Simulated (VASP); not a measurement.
Calculation: HSE06 screened hybrid, VASP's PBE PAW potentials (set 64) (plane waves; VASP).

VASP input:

**POSCAR**
```
Ga36N35
9.7366360
  0.4999999890  -0.8660253723   0.0000000000
  0.4999999890   0.8660253723   0.0000000000
  0.0000000000   0.0000000000   1.0841818448
Ga N
36 35
Cart
  0.1670297641  -0.0967832472   0.2695181021
  0.1665607021   0.0961011663   1.0840020029
  0.1661861004  -0.0956078120   0.8126571129
  0.1664953695   0.0965963155   0.5421417132
  0.3342506311   0.1909198215   0.2703081553
  0.3332398710   0.3847569610   0.0006002484
  0.3324472644   0.1932153656   0.8141057976
  0.3339559946   0.3852768240   0.5423374424
  0.4999015723   0.4807316514   0.2701836175
  0.4999671977   0.6736813859   1.0841521922
  0.5001108993   0.4812506614   0.8135007495
  0.5000024272   0.6731318593   0.5418878691
  0.3329945423  -0.3847398700   0.2697605074
  0.3326385131  -0.1930685727   1.0820006643
  0.3335149704  -0.3855024824   0.8126353578
  0.3386435919  -0.1889217410   0.5430417988
  0.4981306914  -0.0992891243   0.2731059448
  0.4999444093   0.0958391253   1.0834952373
  0.5000162612  -0.0959612231   0.8139663475
  0.5002589399   0.0904207878   0.5467614146
  0.6653130159   0.1906622491   0.2701419784
  0.6667129862   0.3846954126   0.0002636252
  0.6675214429   0.1930308318   0.8141714107
  0.6659629304   0.3852991364   0.5421954066
  0.4997012181  -0.6739271332   0.2702551918
  0.4998775247  -0.4812692239   1.0838602188
  0.4998310924  -0.6736625350   0.8134132279
  0.4999985809  -0.4812344950   0.5420193470
  0.6664585432  -0.3844780768   0.2701334952
  0.6667323834  -0.1928975637   1.0826985119
  0.6665532156  -0.3859230368   0.8134258882
  0.6616598890  -0.1890327553   0.5454595721
  0.8318336679  -0.0970808002   0.2698358313
  0.8333269511   0.0960649042   0.0001349337
  0.8339760258  -0.0958537311   0.8135350884
  0.8332267111   0.0963512301   0.5423730506
  0.1692684325  -0.0961108037   0.4748820371
  0.1665202340   0.0959769875   0.2043823624
  0.1660583553  -0.0959210622   1.0161549280
  0.1664923033   0.0966788020   0.7457857525
  0.3351874368   0.1901361713   0.4756297665
  0.3330948885   0.3839735260   0.2050924007
  0.3328992665   0.1926268257   1.0175589314
  0.3334692131   0.3850761454   0.7458460213
  0.4999953311   0.4812874627   0.4746391034
  0.4994811421   0.6735330944   0.2045842487
  0.4999770688   0.4810338432   1.0175931943
  0.5000393235   0.6735928949   0.7454607637
  0.3344295483  -0.3823831486   0.4751587180
  0.3299298147  -0.1947757732   0.1999259561
  0.3332231569  -0.3858143180   1.0161494968
  0.3332660817  -0.1923888959   0.7469475642
  0.4996810164   0.0956770882   0.2023327303
  0.4997825198  -0.0967029623   1.0173186738
  0.4998989291   0.0974401670   0.7501238212
  0.6648698326   0.1902103905   0.4753587800
  0.6664996623   0.3835922640   0.2048405307
  0.6670046759   0.1924124078   1.0176427212
  0.6666376641   0.3850167715   0.7456901270
  0.4998132827  -0.6734859175   0.4747512516
  0.4998024433  -0.4814629311   0.2042786295
  0.4998797388  -0.6737648027   1.0173939848
  0.5000487554  -0.4815408092   0.7456401102
  0.6654958503  -0.3821329424   0.4755382390
  0.6678601757  -0.1940752450   0.2012627550
  0.6667132465  -0.3858303089   1.0169087324
  0.6670476874  -0.1929249915   0.7488316139
  0.8304590544  -0.0963757222   0.4750946024
  0.8330417549   0.0956920565   0.2045447161
  0.8336433912  -0.0961125963   1.0169301056
  0.8333825478   0.0962603995   0.7460104600
```

**INCAR**
```
! general
SYSTEM    =  Ga36N35
PREC      =  Normal
ENCUT     =  400
LREAL     =  Auto
LASPH     =  .TRUE.
ISYM      =  0
NELECT    =  284.0

! electronic loop
EDIFF     =  1E-5
NELM      =  50
NELMIN    =  4
ALGO      =  Normal
LMAXMIX   =  4

! smearing
ISMEAR    =  0
SIGMA     =  0.05

! functional
GGA       =  PE
LHFCALC   =  .TRUE.
AEXX      =  0.25
HFSCREEN  =  0.2
PRECFOCK  =  Fast

! spin
ISPIN     =  2
MAGMOM    =  71*0.0282
NUPDOWN   =  2

! ions
ISIF      =  0

! output
LWAVE     =  .FALSE.
LCHARG    =  .FALSE.
LORBIT    =  10
```

### KPOINTS
```
Automatic mesh
0
Gamma
1 1 1
0 0 0
```

POTCAR, in this order: Ga N (PBE.64 set). Program: vasp_gam. Read from the step before: WAVECAR.

The resulting files:

File OUTCAR:
```
 ion  position               nearest neighbor table
   1  0.223  0.111  0.249-  50 1.97  38 1.98  46 1.98  37 2.00  17 3.22  10 3.22   2 3.23  13 3.24
                            14 3.24   5 3.24   9 3.25  12 3.25  25 3.25   4 3.25  33 3.26  16 3.27
   2  0.111  0.222  1.000-  43 1.98  62 1.98  39 1.98  38 1.99   7 3.23   1 3.23  25 3.23   5 3.23
                            27 3.23   3 3.23  10 3.24  34 3.24   6 3.25  26 3.25  18 3.25  14 3.25
   3  0.221  0.111  0.750-  39 1.98  40 1.98  48 1.98  52 1.99  14 3.23   4 3.23  35 3.23   2 3.23
                            12 3.24  27 3.24  10 3.24   7 3.24  16 3.25  11 3.25  19 3.25  15 3.26
   4  0.111  0.222  0.500-  40 1.98  60 1.98  41 1.99  37 1.99   3 3.23  27 3.24  28 3.24   7 3.24
                            25 3.24   5 3.24  36 3.24  16 3.25   8 3.25  20 3.25  12 3.25   1 3.25
   5  0.224  0.444  0.249-  53 1.97  38 1.98  42 1.98  41 2.00  21 3.22  18 3.23   2 3.23   6 3.23
                             1 3.24   4 3.24  17 3.25   9 3.25   8 3.26  25 3.26  29 3.27  20 3.29
   6  0.111  0.555  0.001-  43 1.98  66 1.98  47 1.99  42 1.99   9 3.22  29 3.23   7 3.23   5 3.23
                            31 3.24  11 3.24  30 3.24   2 3.25  26 3.25  22 3.25  18 3.25  10 3.25
   7  0.221  0.444  0.751-  55 1.98  43 1.98  44 1.98  40 1.98   2 3.23  31 3.23   6 3.23  18 3.23
                            20 3.23  27 3.24   8 3.24   4 3.24   3 3.24  11 3.25  19 3.25  23 3.26
   8  0.112  0.556  0.500-  45 1.98  44 1.98  41 2.01  64 2.01  24 3.23  11 3.23  12 3.24  31 3.24
                             9 3.24   7 3.24   4 3.25  29 3.25  28 3.25   5 3.26  20 3.30  32 3.30
   9  0.222  0.777  0.249-  42 1.98  57 1.98  46 1.98  45 1.99   6 3.22  22 3.23  10 3.23  24 3.24
                             8 3.24  12 3.24  13 3.24   1 3.25  29 3.25  33 3.25   5 3.25  21 3.25
  10  0.111  0.889  1.000-  70 1.98  39 1.98  47 1.98  46 1.99   1 3.22  35 3.23  33 3.23   9 3.23
                            11 3.23  14 3.24   3 3.24  34 3.24   2 3.24  30 3.24   6 3.25  22 3.25
  11  0.222  0.778  0.750-  59 1.99  44 1.99  48 1.99  47 1.99  10 3.23  24 3.23   8 3.23  22 3.24
                            12 3.24   6 3.24   7 3.25  35 3.25  23 3.25  15 3.25   3 3.25  31 3.25
  12  0.111  0.889  0.500-  45 1.98  48 1.98  37 2.01  68 2.01  24 3.24   3 3.24   8 3.24  11 3.24
                            35 3.24   9 3.24   1 3.25  33 3.25  36 3.25   4 3.25  32 3.29  16 3.30
  13  0.555  0.111  0.249-  50 1.97  61 1.98  57 1.98  49 2.00  17 3.21  22 3.22  26 3.23   1 3.24
                            14 3.24   9 3.24  29 3.25  28 3.25  24 3.25  25 3.25  21 3.27  16 3.27
  14  0.444  0.221  0.998-  50 1.97  54 1.98  51 1.98  39 1.98  19 3.22  15 3.22   3 3.23   1 3.24
                            22 3.24  10 3.24  13 3.24  26 3.24   2 3.25  18 3.25  30 3.25  17 3.26
  15  0.556  0.111  0.750-  51 1.98  63 1.98  59 1.98  52 1.99  14 3.22  28 3.23  23 3.23  24 3.23
                            26 3.24  27 3.24  22 3.24  31 3.24  11 3.25  16 3.25  19 3.25   3 3.26
  16  0.448  0.230  0.501-  52 1.99  37 1.99  49 2.00  20 3.14  32 3.15  17 3.18  19 3.20   3 3.25
                             4 3.25  15 3.25  28 3.25   1 3.27  13 3.27  12 3.30  24 3.30
  17  0.555  0.441  0.252-  50 2.01  65 2.02  53 2.02  16 3.18  13 3.21  32 3.21   1 3.22  29 3.22
                            20 3.24   5 3.25  33 3.25  14 3.26  21 3.26  30 3.27  18 3.27
  18  0.445  0.555  0.999-  53 1.98  54 1.98  58 1.99  43 1.99  19 3.22  21 3.22   5 3.23  23 3.23
                             7 3.23  34 3.25   2 3.25  30 3.25  22 3.25   6 3.25  14 3.25  17 3.27
  19  0.555  0.445  0.751-  54 1.98  55 1.98  67 1.98  52 1.99  20 3.17  32 3.18  16 3.20  14 3.22
                            30 3.22  18 3.22   3 3.25  35 3.25  15 3.25  23 3.25   7 3.25  31 3.26
  20  0.448  0.552  0.504-  55 1.98  56 2.00  41 2.00  32 3.14  16 3.14  19 3.17  23 3.23   7 3.23
                            17 3.24  36 3.24   4 3.25  21 3.28   5 3.29  24 3.29   8 3.30
  21  0.555  0.775  0.249-  53 1.97  69 1.98  57 1.98  56 2.00   5 3.22  18 3.22  34 3.23  22 3.24
                            33 3.24  36 3.25   9 3.25  25 3.26  24 3.26  17 3.26  13 3.27  20 3.28
  22  0.445  0.889  0.000-  58 1.98  51 1.98  47 1.98  57 1.99  13 3.22  23 3.23   9 3.23  21 3.24
                            11 3.24  14 3.24  15 3.24  26 3.24  34 3.24   6 3.25  18 3.25  10 3.25
  23  0.556  0.779  0.751-  55 1.98  58 1.98  71 1.98  59 1.98  22 3.23  34 3.23  20 3.23  18 3.23
                            15 3.23  27 3.24  36 3.24  24 3.24  11 3.25  35 3.25  19 3.25   7 3.26
  24  0.444  0.888  0.500-  45 1.98  59 1.98  56 2.01  49 2.01   8 3.23  15 3.23  11 3.23  12 3.24
                             9 3.24  23 3.24  13 3.25  36 3.25  28 3.25  21 3.26  20 3.29  16 3.30
  25  0.889  0.111  0.249-  69 1.98  61 1.98  38 1.98  60 1.99  34 3.23   2 3.23  26 3.23   4 3.24
                            36 3.24  28 3.24  13 3.25   1 3.25  29 3.25  33 3.26  21 3.26   5 3.26
  26  0.778  0.222  1.000-  66 1.98  51 1.98  62 1.98  61 1.99  31 3.23  13 3.23  27 3.23  29 3.23
                            25 3.23  15 3.24  22 3.24  30 3.24  14 3.24  34 3.25   2 3.25   6 3.25
  27  0.889  0.111  0.750-  71 1.98  63 1.98  40 1.98  62 1.99  26 3.23   2 3.23  34 3.23  23 3.24
                            36 3.24   4 3.24  35 3.24  31 3.24   3 3.24   7 3.24  28 3.24  15 3.24
  28  0.778  0.222  0.500-  63 1.98  60 1.98  64 1.99  49 1.99  15 3.23  31 3.24  27 3.24   4 3.24
                            25 3.24  29 3.24  36 3.24  13 3.25  16 3.25   8 3.25  32 3.25  24 3.25
  29  0.888  0.444  0.249-  65 1.97  61 1.98  42 1.98  64 2.00  17 3.22   6 3.23  33 3.23  26 3.23
                            30 3.24  28 3.24   9 3.25  13 3.25   8 3.25  25 3.25   5 3.27  32 3.29
  30  0.778  0.555  0.999-  65 1.97  54 1.98  66 1.98  70 1.98  19 3.22  31 3.23  35 3.23  33 3.23
                            29 3.24   6 3.24  26 3.24  10 3.24  18 3.25  34 3.25  14 3.25  17 3.27
  31  0.889  0.444  0.750-  66 1.98  67 1.98  44 1.98  63 1.98  30 3.23   7 3.23  26 3.23  28 3.24
                             8 3.24   6 3.24  27 3.24  32 3.24  15 3.24  11 3.25  19 3.26  35 3.26
  32  0.771  0.553  0.503-  67 1.98  68 2.00  64 2.00  20 3.14  16 3.15  19 3.18  17 3.21  35 3.23
                            31 3.24  36 3.24  28 3.25  33 3.28  29 3.29  12 3.29   8 3.30
  33  0.888  0.776  0.249-  65 1.97  69 1.98  46 1.98  68 2.00  29 3.23  34 3.23  30 3.23  10 3.23
                            21 3.24   9 3.25  17 3.25  12 3.25  36 3.25  25 3.26   1 3.26  32 3.28
  34  0.778  0.889  0.000-  58 1.98  62 1.98  70 1.98  69 1.99  25 3.23  23 3.23  33 3.23  21 3.23
                            35 3.23  27 3.23  10 3.24   2 3.24  22 3.24  26 3.25  18 3.25  30 3.25
  35  0.889  0.779  0.750-  70 1.98  71 1.98  67 1.98  48 1.98  30 3.23  10 3.23  34 3.23  32 3.23
                             3 3.23  36 3.24  27 3.24  12 3.24  11 3.25  23 3.25  19 3.25  31 3.26
  36  0.778  0.889  0.500-  71 1.98  60 1.99  56 1.99  68 1.99  27 3.24  35 3.24  23 3.24  32 3.24
                            20 3.24  25 3.24  28 3.24   4 3.24  21 3.25  24 3.25  12 3.25  33 3.25
  37  0.225  0.114  0.438-   4 1.99  16 1.99   1 2.00  12 2.01
  38  0.111  0.222  0.189-   1 1.98  25 1.98   5 1.98   2 1.99
...
```

File OSZICAR:
```
       N       E                     dE             d eps       ncg     rms          rms(c)
DAV:   1    -0.509295419937E+03   -0.50930E+03   -0.22286E+01   716   0.125E+01    0.943E+00
DAV:   2    -0.509460192934E+03   -0.16477E+00   -0.73611E-01   856   0.145E+00    0.645E+00
DAV:   3    -0.509412044417E+03    0.48149E-01   -0.20819E-02   808   0.357E-01    0.375E+00
DAV:   4    -0.509391806162E+03    0.20238E-01   -0.15733E-02   800   0.229E-01    0.212E+00
DAV:   5    -0.509385772854E+03    0.60333E-02   -0.40753E-03   848   0.120E-01    0.117E+00
DAV:   6    -0.509383560805E+03    0.22120E-02   -0.88364E-04   824   0.695E-02    0.652E-01
DAV:   7    -0.509382814372E+03    0.74643E-03   -0.36415E-04   821   0.473E-02    0.360E-01
DAV:   8    -0.509382575552E+03    0.23882E-03   -0.11139E-04   813   0.259E-02    0.200E-01
DAV:   9    -0.509382500346E+03    0.75206E-04   -0.36625E-05   640   0.140E-02    0.110E-01
DAV:  10    -0.509382479480E+03    0.20866E-04   -0.14521E-05   416   0.894E-03    0.601E-02
DAV:  11    -0.509382475328E+03    0.41521E-05   -0.62184E-06   469   0.487E-03
   1 F= -.50938248E+03 E0= -.50938248E+03  d E =-.421163E-14  mag=     2.0000
```

OUTCAR:
```
------------------------ aborting loop because EDIFF is reached ----------------------------------------
  volume of cell :      866.68
      direct lattice vectors                 reciprocal lattice vectors
     4.868317893 -8.432173817  0.000000000     0.102704879 -0.059296690  0.000000000
     4.868317893  8.432173817  0.000000000     0.102704879  0.059296690  0.000000000
     0.000000000  0.000000000 10.556283981     0.000000000  0.000000000  0.094730305
  FREE ENERGIE OF THE ION-ELECTRON SYSTEM (eV)
  ---------------------------------------------------
  free  energy   TOTEN  =      -509.3824753276 eV

  energy  without entropy=     -509.3824753276  energy(sigma->0) =     -509.38247533

  exchange ACFDT corr.  =         0.00000000  see jH, gK, PRB 81, 115126

 total charge

# of ion       s       p       d       tot
------------------------------------------
    1        1.021   1.398   0.385   2.803
    2        1.021   1.396   0.383   2.800
    3        1.022   1.400   0.385   2.806
    4        1.020   1.393   0.383   2.796
    5        1.020   1.394   0.383   2.796
    6        1.021   1.394   0.382   2.798
    7        1.022   1.404   0.386   2.813
    8        1.023   1.364   0.366   2.752
    9        1.022   1.396   0.383   2.801
   10        1.021   1.393   0.382   2.796
   11        1.021   1.390   0.381   2.791
   12        1.023   1.365   0.366   2.754
   13        1.020   1.396   0.384   2.800
   14        1.023   1.411   0.391   2.825
   15        1.022   1.401   0.385   2.807
   16        1.040   1.223   0.287   2.551
   17        1.101   1.215   0.256   2.572
   18        1.021   1.401   0.386   2.807
   19        1.022   1.399   0.387   2.808
   20        1.049   1.225   0.283   2.558
   21        1.020   1.395   0.384   2.799
   22        1.021   1.393   0.382   2.796
   23        1.022   1.403   0.385   2.810
   24        1.023   1.365   0.366   2.754
   25        1.021   1.398   0.385   2.804
   26        1.021   1.395   0.383   2.799
   27        1.023   1.398   0.384   2.805
   28        1.021   1.394   0.383   2.798
   29        1.020   1.394   0.383   2.797
   30        1.022   1.405   0.388   2.815
   31        1.022   1.404   0.386   2.812
   32        1.045   1.225   0.286   2.556
   33        1.020   1.397   0.384   2.802
   34        1.021   1.397   0.384   2.802
   35        1.022   1.402   0.385   2.809
   36        1.020   1.392   0.382   2.794
   37        1.243   2.422   0.000   3.665
   38        1.236   2.452   0.000   3.688
   39        1.236   2.453   0.000   3.690
   40        1.237   2.453   0.000   3.689
   41        1.243   2.421   0.000   3.664
   42        1.237   2.450   0.000   3.687
   43        1.236   2.454   0.000   3.690
   44        1.237   2.452   0.000   3.689
   45        1.237   2.452   0.000   3.689
   46        1.237   2.451   0.000   3.687
   47        1.237   2.450   0.000   3.687
   48        1.237   2.451   0.000   3.688
   49        1.243   2.422   0.000   3.665
   50        1.244   2.447   0.000   3.691
   51        1.236   2.454   0.000   3.690
   52        1.242   2.443   0.000   3.685
   53        1.243   2.443   0.000   3.686
   54        1.237   2.456   0.000   3.692
   55        1.243   2.448   0.000   3.691
   56        1.243   2.422   0.000   3.665
   57        1.237   2.450   0.000   3.687
   58        1.236   2.454   0.000   3.690
   59        1.237   2.452   0.000   3.689
   60        1.237   2.449   0.000   3.687
   61        1.236   2.451   0.000   3.688
   62        1.237   2.453   0.000   3.689
   63        1.237   2.453   0.000   3.690
   64        1.243   2.421   0.000   3.664
   65        1.243   2.445   0.000   3.688
   66        1.236   2.454   0.000   3.690
   67        1.243   2.446   0.000   3.689
   68        1.243   2.422   0.000   3.665
   69        1.236   2.453   0.000   3.689
   70        1.236   2.454   0.000   3.690
   71        1.237   2.453   0.000   3.689
--------------------------------------------------
tot         80.278 135.121  13.352 228.751

 magnetization (x)

# of ion       s       p       d       tot
------------------------------------------
    1        0.010  -0.000  -0.000   0.009
    2        0.009  -0.001  -0.000   0.008
    3        0.008   0.002   0.000   0.011
    4        0.010  -0.000  -0.000   0.010
    5        0.010  -0.000  -0.000   0.010
    6        0.010  -0.000  -0.000   0.009
    7        0.009   0.003   0.001   0.013
    8        0.002  -0.001  -0.000   0.002
    9        0.011  -0.000  -0.000   0.010
   10        0.010  -0.000  -0.000   0.009
   11        0.010  -0.001  -0.000   0.009
   12        0.002  -0.000  -0.000   0.002
   13        0.010  -0.001  -0.000   0.009
   14        0.010   0.008   0.001   0.020
...
```
(Selected blocks of OUTCAR.)

The cell is charged, with a uniform compensating background. The supercell is sampled at Γ alone, which is coarse: total energies, pressure and levels can be off, energies of defects by several tenths of an eV.

The cell is a supercell with a defect, built from GaN (wurtzite): vac_N, charge -1. The total moment was held at 2 μB (a triplet), which needn't be the ground state: with an even number of electrons, a singlet is possible too. Much of the spin is spread thinly over atoms throughout the cell, as for an electron in the conduction band rather than one bound to the vacancy. The cell's shape comes from a PBE relaxation.
